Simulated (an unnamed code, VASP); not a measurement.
# Cu (111) in two plane-wave programs

Aim: how closely do two programs agree when they are given the same cell, functional and k mesh? The cell is taken from a series of runs on this material, whose earlier steps may have relaxed, scaled, displaced or heated it; both programs get it as it stands.

Program: the unnamed code. Level of theory: plane waves, with VASP 6.6.1 beside it; PBE. Results are calculated unless marked as measured.

**1. Starting point**

The cell holds 7 atoms: 7 Cu. Cell: a = 2.553 Å, b = 2.553 Å, c = 38.505 Å, α = 90.0°, β = 90.0°, γ = 60.0°. Vacuum lies along c.

**2. VASP: single point, PBE, pair 1**

With cell and atoms fixed, the geometry can't cause a difference; cores, projectors, grids and the points listed under the comparison can.

Lines of VASP's logs that name or quote its potential files are left out.

INCAR reads:

```
SYSTEM = Cu
PREC = Accurate
ENCUT = 520
EDIFF = 1E-06
NELM = 120
ISMEAR = -1
SIGMA = 0.1
LREAL = .FALSE.
ALGO = Normal
GGA = PE
NBANDS = 47
LASPH = .TRUE.
LORBIT = 11
LWAVE = .FALSE.
LCHARG = .FALSE.
ISIF = 2
LDIPOL = .TRUE.
IDIPOL = 3
DIPOL = 0.5 0.5 0.5
LVHAR = .TRUE.
GGA_COMPAT = .FALSE.
NELMDL = -8
KPAR = 4
```

POSCAR reads:

```
Cu
1.0
    2.5526554801      0.0000000000      0.0000000000
    1.2763277400      2.2106644929      0.0000000000
    0.0000000000      0.0000000000     38.5054068306
Cu
7
Direct
    0.0000000000      0.0000000000      0.3376149240
    0.3333333333      0.3333333333      0.3917432827
    0.6666666667      0.6666666667      0.4458716413
    0.0000000000      0.0000000000      0.5000000000
    0.3333333333      0.3333333333      0.5541283587
    0.6666666667      0.6666666667      0.6082567173
    0.0000000000      0.0000000000      0.6623850760
```

KPOINTS reads:

```
Automatic mesh
0
Gamma
18 18 1
0 0 0
```

The projector-augmented-wave data sets are Cu (PBE family, release 64).

Run with:

```console
mpirun -np 4 vasp_std
```

Numbers of over 12 decimals in the logs are rounded to 6 here.

Log:

```text
[banner, memory and clock lines left out]
running    4 mpi-ranks, on    1 nodes
 distrk:  each k-point on    1 cores,    4 groups
 distr:  one band on    1 cores,    1 groups

 POSCAR found type information on POSCAR Cu
 POSCAR found :  1 types and       7 ions
 LDA part: xc-table for (Slater+PW92), standard interpolation
 POSCAR, INCAR and KPOINTS ok, starting setup
 FFT: planning ... GRIDC
 FFT: planning ... GRID_SOFT
 FFT: planning ... GRID
 WAVECAR not read
 entering main loop
       N       E                     dE             d eps       ncg     rms          rms(c)
DAV:   1     0.687907297976E+03    0.68791E+03   -0.33565E+04  3510   0.209E+03
DAV:   2     0.449757875539E+02   -0.64293E+03   -0.62330E+03  3485   0.427E+02
DAV:   3    -0.282174276242E+02   -0.73193E+02   -0.68726E+02  3688   0.198E+02
DAV:   4    -0.311383858131E+02   -0.29210E+01   -0.28906E+01  3885   0.522E+01
DAV:   5    -0.312127258721E+02   -0.74340E-01   -0.74279E-01  4213   0.665E+00
DAV:   6    -0.312158409871E+02   -0.31151E-02   -0.31148E-02  4434   0.116E+00
DAV:   7    -0.312160209458E+02   -0.17996E-03   -0.17996E-03  4761   0.243E-01
DAV:   8    -0.312160269744E+02   -0.60287E-05   -0.60286E-05  4202   0.368E-02    0.200E+01
DAV:   9    -0.279273508057E+02    0.32887E+01   -0.69621E+01  3912   0.129E+02    0.107E+01
DAV:  10    -0.252551654282E+02    0.26722E+01   -0.13008E+01  3952   0.590E+01    0.168E+00
DAV:  11    -0.253427840601E+02   -0.87619E-01   -0.23312E+00  4370   0.541E+01    0.231E+00
DAV:  12    -0.252454197050E+02    0.97364E-01   -0.58518E-01  5166   0.214E+01    0.139E+00
DAV:  13    -0.252292880774E+02    0.16132E-01   -0.10523E-01  6004   0.976E+00    0.963E-01
DAV:  14    -0.252105540592E+02    0.18734E-01   -0.99741E-02  4683   0.954E+00    0.143E-01
[...]
DAV:  23    -0.252125391068E+02   -0.19919E-04   -0.62087E-06  3906   0.449E-02    0.335E-03
DAV:  24    -0.252125614185E+02   -0.22312E-04   -0.25364E-06  2443   0.243E-02    0.996E-04
DAV:  25    -0.252125722561E+02   -0.10838E-04   -0.70812E-07  2210   0.685E-03    0.101E-03
DAV:  26    -0.252125792998E+02   -0.70437E-05   -0.57619E-07  2174   0.158E-02    0.123E-03
DAV:  27    -0.252125821317E+02   -0.28319E-05   -0.23197E-07  2215   0.114E-02    0.326E-04
DAV:  28    -0.252125838014E+02   -0.16697E-05   -0.10104E-07  2103   0.223E-03    0.212E-04
DAV:  29    -0.252125851212E+02   -0.13198E-05   -0.46317E-08  2103   0.289E-03    0.374E-04
DAV:  30    -0.252125854146E+02   -0.29342E-06   -0.17100E-08  2075   0.304E-03
   1 F= -.25212585E+02 E0= -.25173123E+02  d E =-.789257E-01
```

Parts of OUTCAR (step 2):

```text
ion  position               nearest neighbor table
   1  0.000  0.000  0.338-   2 2.55   2 2.55   2 2.55
   2  0.333  0.333  0.392-   3 2.55   3 2.55   3 2.55   1 2.55   1 2.55   1 2.55
   3  0.667  0.667  0.446-   2 2.55   2 2.55   2 2.55   4 2.55   4 2.55   4 2.55
   4  0.000  0.000  0.500-   3 2.55   5 2.55   3 2.55   5 2.55   3 2.55   5 2.55
   5  0.333  0.333  0.554-   6 2.55   6 2.55   6 2.55   4 2.55   4 2.55   4 2.55
   6  0.667  0.667  0.608-   5 2.55   5 2.55   5 2.55   7 2.55   7 2.55   7 2.55
   7  0.000  0.000  0.662-   6 2.55   6 2.55   6 2.55

  LATTYP: Found a hexagonal cell.
 ALAT       =     2.5526554801
 C/A-ratio  =    15.0844511258

 Subroutine GETGRP returns: Found 12 space group operations
 (whereof 12 operations were pure point group operations)

The static configuration has the point symmetry D_3d.

 Found     37 irreducible k-points:

   k-points           NKPTS =     37   k-points in BZ     NKDIM =     37   number of bands    NBANDS=     47

   dimension x,y,z NGX =    20 NGY =   20 NGZ =  288
   dimension x,y,z NGXF=    40 NGYF=   40 NGZF=  576

   ENCUT  =  520.0 eV  38.22 Ry    6.18 a.u.   4.75  4.75 71.59*2*pi/ulx,y,z

   NELECT =      77.0000    total number of electrons

 k-points in reciprocal lattice and weights: Automatic mesh
   0.00000000  0.00000000  0.00000000       0.003
   0.05555556  0.00000000  0.00000000       0.019
   0.11111111  0.00000000  0.00000000       0.019
   0.16666667 -0.00000000  0.00000000       0.019
   0.22222222 -0.00000000  0.00000000       0.019
   0.27777778  0.00000000  0.00000000       0.019
   0.33333333  0.00000000  0.00000000       0.019
   0.38888889  0.00000000  0.00000000       0.019
   0.44444444 -0.00000000  0.00000000       0.019
[...]
-0.38888889  0.27777778  0.00000000       0.037
  -0.33333333  0.33333333  0.00000000       0.006

 dipolmoment           0.000000      0.000000      0.000000 electrons x Angstroem

 average (electrostatic) potential at core
       1 -71.0849       2 -71.3493       3 -71.3551       4 -71.3705       5 -71.3551
       6 -71.3493       7 -71.0849

 E-fermi :  -0.0471

 k-point     1 :       0.0000    0.0000    0.0000
  band No.  band energies     occupation
    ...
     39      -1.7121      2.00000
     40      -1.6770      2.00000
     41      -1.6770      2.00000
     42      -0.8182      1.99910
     43      -0.4603      1.96842
     44       4.0916      0.00000
     45       4.3690      0.00000
     46       4.7458      0.00000
     47       5.1244      0.00000

 k-point     2 :       0.0556    0.0000    0.0000
  band No.  band energies     occupation
    ...
     39      -1.7116      2.00000
     40      -1.6754      2.00000
     41      -1.5553      2.00000
     42      -0.5745      1.98980
     43      -0.1696      1.54600
     44       4.1586      0.00000
     45       4.4597      0.00000
     46       4.8350      0.00000
     47       5.2080      0.00000

 k-point     3 :       0.1111    0.0000    0.0000
  band No.  band energies     occupation
    ...
     38      -1.7104      2.00000
     39      -1.7011      2.00000
     40      -1.6710      2.00000
     41      -1.1266      1.99996
     42      -0.0610      1.06915
     43       0.4783      0.01040
     44       4.3568      0.00000
     45       4.7317      0.00000
     46       5.1045      0.00000
     47       5.4653      0.00000

  Total        0.2370943      0.2370943      0.7124094     -0.0000000      0.0000000     -0.0000000
  in kB        1.7482152      1.7482152      5.2529525     -0.0000000      0.0000000     -0.0000000
  external PRESSURE =       2.9164610 kB  Pullay stress =       0.0000000 kB

  energy-cutoff  :      520.00
  volume of cell :      217.29
      direct lattice vectors                 reciprocal lattice vectors
     2.552655480  0.000000000  0.000000000     0.391748909 -0.226176338  0.000000000
     1.276327740  2.210664493  0.000000000     0.000000000  0.452352676  0.000000000
     0.000000000  0.000000000 38.505406831     0.000000000  0.000000000  0.025970379

 POSITION                                       TOTAL-FORCE (eV/Angst)
 -----------------------------------------------------------------------------------
      0.00000      0.00000     13.00000         0.000000     -0.000000     -0.027041
      1.27633      0.73689     15.08423        -0.000000     -0.000000     -0.035749
      2.55266      1.47378     17.16847        -0.000000     -0.000000     -0.028151
      0.00000      0.00000     19.25270         0.000000      0.000000     -0.000000
      1.27633      0.73689     21.33694         0.000000      0.000000      0.028151
      2.55266      1.47378     23.42117        -0.000000      0.000000      0.035749
      0.00000      0.00000     25.50541         0.000000      0.000000      0.027041
 -----------------------------------------------------------------------------------
    total drift:                                0.000000     -0.000000      0.000000

  FREE ENERGIE OF THE ION-ELECTRON SYSTEM (eV)
  ---------------------------------------------------
  free  energy   TOTEN  =       -25.2125854146 eV

  energy  without entropy=      -25.1336597226  energy(sigma->0) =      -25.17312257

 vacuum level on the upper side and lower side of the slab         4.742         4.742

 total charge
# of ion       s       p       d       tot
------------------------------------------
    1        0.452   0.294   9.185   9.931
    2        0.446   0.378   9.179  10.004
    3        0.448   0.386   9.173  10.007
    4        0.449   0.384   9.173  10.006
    5        0.448   0.386   9.173  10.007
    6        0.446   0.378   9.179  10.004
    7        0.452   0.294   9.185   9.931
--------------------------------------------------
tot          3.141   2.501  64.248  69.890

[... 3 further parts left out ...]
```

This run has no spin polarisation. Its electron count is odd, so without a moment it is a metal by construction.

**3. The unnamed code: single point, PBE, pair 1**

The unnamed code runs on its default PAW (the set named soft_2) files.

The same cell, functional, mesh and smearing now go to the unnamed code, which takes its cutoff from its data sets.

input.yaml reads:

```yaml
crystal:
  lattice:
    - [2.5526554801, 0.0, 0.0]
    - [1.27632774, 2.2106644929, 0.0]
    - [0.0, 0.0, 38.5054068306]
  atoms:
    - { symbol: Cu, position: [0.0, 0.0, 0.337614924] }
    - { symbol: Cu, position: [0.3333333333, 0.3333333333, 0.3917432827] }
    - { symbol: Cu, position: [0.6666666667, 0.6666666667, 0.4458716413] }
    - { symbol: Cu, position: [0.0, 0.0, 0.5] }
    - { symbol: Cu, position: [0.3333333333, 0.3333333333, 0.5541283587] }
    - { symbol: Cu, position: [0.6666666667, 0.6666666667, 0.6082567173] }
    - { symbol: Cu, position: [0.0, 0.0, 0.662385076] }
kpoints:
  mp_grid: { grid: [18, 18, 1] }
hamiltonian:
  xc: pbe
scf:
  occupations: { method: fermi_dirac, width: 0.1 }
  convergence: { dr2_threshold: 1.0e-09 }
efield:
  axis: 3
  dipole_correction: true
  ramp_position: 0.97
  ramp_width: 0.06
output:
  write_potential: true
  write_density: true
  volumetric_format: npy
```

Run with:

```console
dft run input.yaml --threads 2 --pin off --max-ram 3072MiB --backend cpu --events-out ev --progress --plain --runs-dir out
```

Log:

```text
Engine: dft, aarch64-unknown-linux-gnu
Pseudopotentials: kind: paw
Pseudopotential: Cu, paw, valence charge 19, recommended cutoff 420 eV (normal), Cu.paw
Functional definition: PBE
  parameter kappa = 0.804
  parameter beta = 0.066725
  exchange = pbe_x(kappa = kappa, mu = beta*pi^2/3)
  correlation = pbe_c(beta = beta)
Crystal: 7 atoms, lattice volume = 217.289 Å³
Basis set: ecut = 420 eV, 4335 PW (Γ)
Bands: 80, of which v1, the nominal top of the filled ones, is band 67 counted from 1 (66 counted from 0)
Symmetry: 6 space group operations
k-points: 37 of 324 (time reversal used)
Non-local potential: Cu, projectors of the file, l = 0: 3, l = 1: 2, l = 2: 3, l = 3: 1
PAW form: soft (Blöchl's): semilocal exchange-correlation on the pseudo side does not see the compensation charge
PAW one-centre angular grid: Cu, 590 points (default); XC on 64 Gauss nodes
Initial density: superposition of atomic densities (neutral atoms: chi_scale 0, normalization atom), corrected by the library's trained network
Initial wavefunctions: pseudopotential atomic-orbital guess
Functional: x = pbe(κ = 0.804, μ = 0.219515), c = pbe(β = 0.066725)
SCF iter   1: F=—  HF=-46375.304779 eV  |F-HF|=—  |Δ(HF+E_count)|=         —  Δρ=1.17e-3  dr2=3.20e-2  ethr=1.77e-3  p=0.000 e·Å  D=6.93e-13 V/Å  ΔV_dip=-0.00 eV  dr2_dipole=7.49e-9  V_vac-E_F(+/−)=4.72/4.72 eV  ⟨swp⟩=8.8  Hψ=13026  notcnv=0  defer=68
efield: sawtooth ramp at fractional position 0.9700 (set: `efield.ramp_position`, or a place that a band, a saddle search or an elastic batch's reference lends), width 0.0600; the density the first Hamiltonian is built on has a dipole p = 0.000 e·Å; the dipole correction subtracts the counter field D = 6.93e-13 V/Å, which shifts the + side's vacuum level by -0.00 eV against the − side's; the planar-averaged density in the ramp window peaks in size at 3.3e-5 e/Å³
preconditioner: auto → LDOS  [metal: Δε(μ)=0.016 eV  Ē_g=8.654 eV  σ=0.100 eV  W_gap=0.04  n_scr=30 (ndim 8)  ℏωp=22.1 eV  f_vac=0.596  D(μ)=2.50/eV (n_scr^D=16)  β→1.0]
SCF iter   2: F=—  HF=-46375.316397 eV  |F-HF|=—  |Δ(HF+E_count)|=   1.16e-2  Δρ=3.73e-3  dr2=2.00e-2  ethr=2.40e-5  p=-0.000 e·Å  D=-5.18e-6 V/Å  ΔV_dip=0.00 eV  dr2_dipole=1.60e-8  V_vac-E_F(+/−)=4.82/4.82 eV  ⟨swp⟩=2.7  Hψ=5866  notcnv=0  defer=121
SCF iter   3: F=—  HF=-46375.312652 eV  |F-HF|=—  |Δ(HF+E_count)|=   3.74e-3  Δρ=9.99e-4  dr2=1.95e-3  ethr=1.50e-5  p=-0.000 e·Å  D=-2.26e-6 V/Å  ΔV_dip=0.00 eV  dr2_dipole=6.15e-10  V_vac-E_F(+/−)=4.80/4.80 eV  ⟨swp⟩=2.1  Hψ=3873  notcnv=0  defer=121
SCF iter   4: F=—  HF=-46375.312548 eV  |F-HF|=—  |Δ(HF+E_count)|=   1.04e-4  Δρ=5.60e-4  dr2=8.24e-4  ethr=1.47e-6  p=-0.000 e·Å  D=-8.83e-7 V/Å  ΔV_dip=0.00 eV  dr2_dipole=2.28e-9  V_vac-E_F(+/−)=4.80/4.80 eV  ⟨swp⟩=2.0  Hψ=4221  notcnv=0  defer=121
SCF iter   5: F=—  HF=-46375.312519 eV  |F-HF|=—  |Δ(HF+E_count)|=   2.87e-5  Δρ=1.68e-4  dr2=3.88e-5  ethr=6.20e-7  p=-0.000 e·Å  D=-6.54e-7 V/Å  ΔV_dip=0.00 eV  dr2_dipole=1.70e-9  V_vac-E_F(+/−)=4.81/4.81 eV  ⟨swp⟩=2.1  Hψ=4129  notcnv=0  defer=121
SCF iter   6: F=—  HF=-46375.312523 eV  |F-HF|=—  |Δ(HF+E_count)|=   4.23e-6  Δρ=6.45e-5  dr2=5.61e-6  ethr=2.92e-8  p=-0.000 e·Å  D=-1.94e-7 V/Å  ΔV_dip=0.00 eV  dr2_dipole=4.36e-10  V_vac-E_F(+/−)=4.81/4.81 eV  ⟨swp⟩=2.4  Hψ=4959  notcnv=0  defer=121
SCF iter   7: F=—  HF=-46375.312473 eV  |F-HF|=—  |Δ(HF+E_count)|=   5.06e-5  Δρ=1.95e-5  dr2=8.06e-7  ethr=4.22e-9  p=-0.000 e·Å  D=-2.83e-7 V/Å  ΔV_dip=0.00 eV  dr2_dipole=2.23e-10  V_vac-E_F(+/−)=4.81/4.81 eV  ⟨swp⟩=2.1  Hψ=4217  notcnv=0  defer=121
SCF iter   8: F=—  HF=-46375.312476 eV  |F-HF|=—  |Δ(HF+E_count)|=   2.81e-6  Δρ=2.70e-5  dr2=1.00e-6  ethr=6.06e-10  p=-0.000 e·Å  D=-5.54e-8 V/Å  ΔV_dip=0.00 eV  dr2_dipole=1.01e-12  V_vac-E_F(+/−)=4.81/4.81 eV  ⟨swp⟩=2.2  Hψ=5289  notcnv=0  defer=121
SCF iter   9: F=—  HF=-46375.312476 eV  |F-HF|=—  |Δ(HF+E_count)|=   4.58e-8  Δρ=5.11e-6  dr2=5.72e-8  ethr=6.06e-10  p=-0.000 e·Å  D=-1.04e-7 V/Å  ΔV_dip=0.00 eV  dr2_dipole=1.97e-12  V_vac-E_F(+/−)=4.81/4.81 eV  ⟨swp⟩=2.0  Hψ=4152  notcnv=0  defer=121
SCF iter  10: F=—  HF=-46375.312476 eV  |F-HF|=—  |Δ(HF+E_count)|=   5.85e-8  Δρ=2.30e-6  dr2=7.69e-9  ethr=4.30e-11  p=-0.000 e·Å  D=-5.65e-8 V/Å  ΔV_dip=0.00 eV  dr2_dipole=3.32e-15  V_vac-E_F(+/−)=4.82/4.82 eV  ⟨swp⟩=2.2  Hψ=4588  notcnv=0  defer=121
SCF iter  11: F=—  HF=-46375.312476 eV  |F-HF|=—  |Δ(HF+E_count)|=   1.92e-8  Δρ=1.11e-6  dr2=3.07e-9  ethr=5.78e-12  p=-0.000 e·Å  D=-4.15e-8 V/Å  ΔV_dip=0.00 eV  dr2_dipole=3.59e-15  V_vac-E_F(+/−)=4.82/4.82 eV  ⟨swp⟩=2.0  Hψ=4211  notcnv=0  defer=120
SCF iter  12: F=-46375.312476 eV  HF=-46375.312476 eV  |F-HF|=5.44e-9  |Δ(HF+E_count)|=   1.20e-8  Δρ=6.65e-7  dr2=7.43e-10  ethr=1.00e-12  p=-0.000 e·Å  D=-2.67e-8 V/Å  ΔV_dip=0.00 eV  dr2_dipole=2.05e-14  V_vac-E_F(+/−)=4.82/4.82 eV  ⟨swp⟩=12.1  Hψ=11673  notcnv=0
SCF 1 converged in 12 iterations: F = -46375.312476 eV  dr2 = 7.43e-10
  greatest PAW one-centre occupation: 1.000 electrons in one spin orbital (limit 2), on the Cu atom at site 0 (counted from 0), in its partial waves of l = 0
WARN: The output density's exchange-correlation potential varies sharply where the density is thin. Do not read a vacuum level from v_tot or v_xc, or from such a field of the output density. On a cell that repeats whose density bears no net charge and no dipole along the vacuum's axis use v_es (v_loc + v_h of the components); under efield.dipole_correction with no amplitude use v_es + v_field, which holds any externa [...]
SCF converged after 12 iterations
Free energy (F): -46375.312476 eV
Harris-Foulkes:  -46375.312476 eV  (|F-HF|=5.44e-9)
Internal energy: -46375.232382 eV  (E = F + TS)
E sigma→0 (E₀):  -46375.272429 eV
Entropy (-TS):   -0.080093 eV (-11.442 meV/atom)
Fermi energy:    3.430670 eV
Dipole field:    D = 0.000000 V/Å  (p = 0.000000 e·Å, saw-weighted, corrected)
Work function:   Φ+ = 4.8153 eV   Φ− = 4.8153 eV
Levels:          The Fermi level and band energies are counted from a zero that moves with the ramp; work functions are not
--- Per-component energies (eV) ---
  E_band       = -4280.064203
  E_kinetic    = 2098.603599
  E_local      = -737426.368472  (includes V_loc(G=0)·N_el)
  E_nonlocal   = 2732.619026
  E_hartree    = 366145.477003
  E_xc         = -624.885784
  E_vxc        = -806.195338  (∫ρ·V_xc dr)
  E_paw        = -11643.808900  (= ΣΔE_a)
  E_vpaw       = -3169.690002  (= ΣTr[D̂ρ^β])
  E_aug_tail   = 0.001966  (compensation charges beyond the density's cutoff)
  E_efield     = 0.000000  (sawtooth field / dipole correction)
  E_vefield    = 0.000000  (∫n·V_field dr)
  E_ewald      = 332343.129180
  E_smearing   = -0.080093  (= −TS)
  E_closure    = -0.000000  (closes the sum)
  Σ components = -46375.312476   (vs F -46375.312476, Δ=0.00e0)
--- Band table (eV; the first three rows and the last of 37) ---
  k-point 0: bands = [... 63 lower, 1.6467, 1.6467, 1.8048, 1.8048, 1.8408, 1.8408, 2.6458, 2.9904, ... 9 higher]
  k-point 1: bands = [... 63 lower, 1.6475, 1.6484, 1.6850, 1.8053, 1.8424, 1.9468, 2.8970, 3.2890, ... 9 higher]
  k-point 2: bands = [... 63 lower, 1.5101, 1.6491, 1.8066, 1.8068, 1.8469, 2.3693, 3.4156, 3.9439, ... 9 higher]
  k-point 36: bands = [... 63 lower, 6.7366, 6.7586, 6.7586, 6.8957, 7.1498, 7.1498, 7.8093, 7.8093, ... 9 higher]
```

Run time: 97 s. Hardware: 2 threads of Arm Neoverse N1, shared host.

In the SCF lines HF is the Harris–Foulkes energy and dr2 the Hartree energy of the density residual, in eV; the loop may stop once dr2 is under the threshold and the program's other checks hold. Hψ counts applications of the Hamiltonian.

**4. Side by side**

Known differences besides the potentials themselves: the data sets hold 133 valence electrons in the unnamed code (on its default PAW (the set named soft_2) files) and 77 in VASP; the cutoff is 420 eV in the unnamed code and 520 eV in VASP. Total energies have different zeros and are not compared.

The two programs side by side:

```tsv
quantity	unnamed code	VASP	difference
work function, lower of the two faces (eV)	4.82	4.79	+0.03
work function, higher of the two faces (eV)	4.82	4.79	+0.03
```

Where the cell holds vacuum, a pressure given here is an average over it and none of the material.

(Part 1 of 2 ends here.)

[Lines on the potential files, build, host, timing and source positions are cut from VASP's logs without a mark.]

[Logs are printed without paths, hosts, clocks, repeated set-up lines and the standing remarks that a program may print on its own settings, such as how far it seeks lower states.]

[Hosts, paths, dates, database ids (printed as entryN), source tags and the programs' standing remarks are cut or masked in the printed files.]

[VASP runs that did not converge can be left out without a line of their own.]
